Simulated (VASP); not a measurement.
Calculation: PBE GGA, VASP's PBE PAW potentials (set 64) (plane waves; VASP).

VASP input:

KPOINTS:
```
Automatic mesh
0
Gamma
10 10 10
0 0 0
```

POSCAR:
```
BP
1
    0.0000000000     2.2731460608     2.2617803305
    2.2617803305     0.0000000000     2.2617803305
    2.2617803305     2.2731460608     0.0000000000
B P
1 1
Direct
  0.0000000000   0.0000000000   0.0000000000
  0.2500000000   0.2500000000   0.2500000000
```

### INCAR
```
! general
SYSTEM = BP
PREC   = Accurate
ENCUT  = 600
LREAL  = .FALSE.
LASPH  = .TRUE.

! electronic loop
EDIFF  = 1E-7
NELM   = 100
ALGO   = Normal

! smearing
ISMEAR = 0
SIGMA  = 0.05

! functional
GGA    = PE

! ions
ISIF   = 2

! output
LWAVE  = .FALSE.
LCHARG = .FALSE.
```

POTCAR, in this order: B P (PBE.64 set). Program: vasp_std.

Output

OSZICAR:
```
       N       E                     dE             d eps       ncg     rms          rms(c)
DAV:   1     0.134176925170E+02    0.13418E+02   -0.45007E+03  1640   0.102E+03
DAV:   2    -0.133316943176E+02   -0.26749E+02   -0.25731E+02  2544   0.118E+02
DAV:   3    -0.136473147649E+02   -0.31562E+00   -0.31562E+00  1888   0.171E+01
DAV:   4    -0.136482382949E+02   -0.92353E-03   -0.92353E-03  2712   0.913E-01
DAV:   5    -0.136482385482E+02   -0.25327E-06   -0.25327E-06  1896   0.144E-02    0.725E+00
DAV:   6    -0.130307508443E+02    0.61749E+00   -0.16542E+00  1784   0.708E+00    0.395E+00
DAV:   7    -0.129385067707E+02    0.92244E-01   -0.26444E-01  2496   0.314E+00    0.130E+00
DAV:   8    -0.129303602518E+02    0.81465E-02   -0.28500E-02  1736   0.117E+00    0.217E-01
DAV:   9    -0.129306661108E+02   -0.30586E-03   -0.49413E-04  2464   0.206E-01    0.123E-01
DAV:  10    -0.129308616804E+02   -0.19557E-03   -0.28797E-04  1824   0.135E-01    0.265E-02
DAV:  11    -0.129308721927E+02   -0.10512E-04   -0.13221E-05  2344   0.320E-02    0.320E-02
DAV:  12    -0.129308729731E+02   -0.78041E-06   -0.32326E-06  1744   0.118E-02    0.656E-03
DAV:  13    -0.129308729217E+02    0.51408E-07   -0.71806E-08  1440   0.236E-03
   1 F= -.12930873E+02 E0= -.12930873E+02  d E =-.547395E-17
```

File OUTCAR:
```
------------------------ aborting loop because EDIFF is reached ----------------------------------------
  FORCE on cell =-STRESS in cart. coord.  units (eV):
  Direction    XX          YY          ZZ          XY          YZ          ZX
  --------------------------------------------------------------------------------------
  Total        0.3064790      0.1093450      0.3064790      0.0000000      0.0000000      0.0000000
  in kB       21.1131534      7.5327101     21.1131534      0.0000000      0.0000000      0.0000000
  external PRESSURE =      16.5863390 kB  Pullay stress =       0.0000000 kB
  volume of cell :       23.26
      direct lattice vectors                 reciprocal lattice vectors
     0.000000000  2.273146061  2.261780331    -0.221064793  0.219959469  0.221064793
     2.261780331  0.000000000  2.261780331     0.221064793 -0.219959469  0.221064793
     2.261780331  2.273146061  0.000000000     0.221064793  0.219959469 -0.221064793
  FREE ENERGIE OF THE ION-ELECTRON SYSTEM (eV)
  ---------------------------------------------------
  free  energy   TOTEN  =       -12.9308729217 eV

  energy  without entropy=      -12.9308729217  energy(sigma->0) =      -12.93087292
```
(Selected blocks of OUTCAR.)

The compound is BP in the zinc blende structure. This cell was strained or had an atom moved on purpose.
